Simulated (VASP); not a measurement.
```
CsH
1.0
    3.84347     0.00000     0.00000
    0.00000     3.84347     0.00000
    0.00000     0.00000     3.84347
Cs H
1 1
Cartesian
  0.00000   0.00000   0.00000
  1.92173   1.92173   1.92173
```

These are PBE GGA, VASP's PBE PAW potentials (set 64) (plane waves; VASP 6.6.1) values and carry that method's errors. Settings: 400 eV cut-off, Gaussian smearing of 0.050 eV, potentials Cs_sv H.

Unless said otherwise, spin-orbit coupling is left out, though it shifts the bands of the heavy elements here.

Q: Give the energies of bands 5 to 8 at the high-symmetry points, in eV from the valence-band maximum.

A: 
| band | Γ | X | M | R |
|---|---|---|---|---|
| 5 | -1.97 | -0.28 | -1.22 | 0.00 |
| 6 | 3.34 | 2.59 | 4.37 | 2.73 |
| 7 | 3.34 | 4.11 | 6.22 | 2.73 |
| 8 | 6.99 | 6.03 | 6.73 | 2.73 |

The gap is indirect, 2.59 eV, from the valence maximum at R to the conduction minimum at X.

The structure comes from a computed database's CsH entry (Pm-3m); how it stands against other phases isn't given here. It was relaxed first.
